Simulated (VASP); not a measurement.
Calculation: PBE GGA + U (Dudarev), VASP's PBE PAW potentials (set 64) (plane waves; VASP 6.6.1).

The input files of a VASP run:

File KPOINTS:
```
Automatic mesh
0
Gamma
7 7 7
0 0 0
```

INCAR:
```
! general
SYSTEM     =  Cu3Au
PREC       =  Accurate
ENCUT      =  400
LREAL      =  .FALSE.   ! projection in real space or not
LASPH      =  .TRUE.   ! aspherical one-centre terms

! electronic loop
EDIFF      =  1E-6   ! SCF stop (eV)
NELM       =  100   ! most electronic steps
ALGO       =  Normal
LMAXMIX    =  2

! smearing
ISMEAR     =  1   ! Methfessel-Paxton
SIGMA      =  0.1   ! width (eV)

! functional
GGA        =  PE   ! PBE

! DFT+U
LDAU       =  .TRUE.
LDAUTYPE   =  2   ! Dudarev
LDAUL      =  2 -1
LDAUU      =  5.0 0
LDAUJ      =  0 0
LDAUPRINT  =  1

! ions
ISIF       =  2   ! forces and stress, cell fixed

! output
LWAVE      =  .FALSE.
LCHARG     =  .FALSE.
LORBIT     =  10
```

### POSCAR
```
Cu3Au
1.0
  3.8250000000   0.0000000000   0.0000000000
  0.0000000000   3.8250000000   0.0000000000
  0.0000000000   0.0000000000   3.8250000000
Cu Au
3 1
Direct
  0.0000000000   0.5000000000   0.5000000000
  0.5000000000   0.0000000000   0.5000000000
  0.5000000000   0.5000000000   0.0000000000
  0.0000000000   0.0000000000   0.0000000000
```

POTCAR, in this order: Cu Au (PBE.64 set). Program: vasp_std.

What VASP printed:

File OSZICAR:
```
       N       E                     dE             d eps       ncg     rms          rms(c)
DAV:   1     0.328664157604E+03    0.32866E+03   -0.17766E+04  1072   0.229E+03
DAV:   2     0.209404463165E+02   -0.30772E+03   -0.29976E+03  1044   0.400E+02
DAV:   3    -0.102256101969E+02   -0.31166E+02   -0.29849E+02  1172   0.168E+02
DAV:   4    -0.110183216741E+02   -0.79271E+00   -0.78917E+00  1242   0.301E+01
DAV:   5    -0.110331057554E+02   -0.14784E-01   -0.14769E-01  1268   0.308E+00    0.944E+00
DAV:   6    -0.980605607618E+01    0.12270E+01   -0.78909E+00  1340   0.390E+01    0.491E+00
DAV:   7    -0.974098988169E+01    0.65066E-01   -0.74831E-01  1294   0.217E+01    0.349E+00
DAV:   8    -0.971593119929E+01    0.25059E-01   -0.10124E-01  1388   0.100E+01    0.180E+00
DAV:   9    -0.970933789236E+01    0.65933E-02   -0.13273E-02  1150   0.130E+00    0.150E-01
DAV:  10    -0.970870074983E+01    0.63714E-03   -0.37351E-03  1642   0.157E+00    0.965E-02
DAV:  11    -0.970874450894E+01   -0.43759E-04   -0.52754E-04  1590   0.388E-01    0.467E-02
DAV:  12    -0.970872321682E+01    0.21292E-04   -0.39924E-05  1336   0.731E-02    0.667E-03
DAV:  13    -0.970872292768E+01    0.28914E-06   -0.29270E-06   876   0.187E-02
   1 F= -.97087229E+01 E0= -.97080874E+01  d E =-.190660E-02
```

**OUTCAR**
```
------------------------ aborting loop because EDIFF is reached ----------------------------------------
  FORCE on cell =-STRESS in cart. coord.  units (eV):
  Direction    XX          YY          ZZ          XY          YZ          ZX
  --------------------------------------------------------------------------------------
  Total       -1.9293672     -1.9293672     -1.9293672     -0.0000000      0.0000000      0.0000000
  in kB      -55.2371368    -55.2371368    -55.2371368     -0.0000000      0.0000000      0.0000000
  external PRESSURE =     -55.2371368 kB  Pullay stress =       0.0000000 kB
  volume of cell :       55.96
      direct lattice vectors                 reciprocal lattice vectors
     3.825000000  0.000000000  0.000000000     0.261437908  0.000000000  0.000000000
     0.000000000  3.825000000  0.000000000     0.000000000  0.261437908  0.000000000
     0.000000000  0.000000000  3.825000000     0.000000000  0.000000000  0.261437908
  FREE ENERGIE OF THE ION-ELECTRON SYSTEM (eV)
  ---------------------------------------------------
  free  energy   TOTEN  =        -9.7087229277 eV

  energy  without entropy=       -9.7068163252  energy(sigma->0) =       -9.70808739

 total charge

# of ion       s       p       d       tot
------------------------------------------
    1        0.375   0.274   9.372  10.020
    2        0.375   0.274   9.372  10.020
    3        0.375   0.274   9.372  10.020
    4        0.638   0.391   8.667   9.697
--------------------------------------------------
tot          1.763   1.212  36.782  39.758
```
(Selected blocks of OUTCAR.)

The compound is Cu3Au in the L1_2 structure. The cell was not relaxed at this level. The run is one of a series of settings (LDAU = .TRUE., LDAUJ = 0 0, LDAUL = 2 -1, LDAUTYPE = 2, LDAUU = 5.0 0, LMAXMIX = 2 against the base run), some of them coarse on purpose.
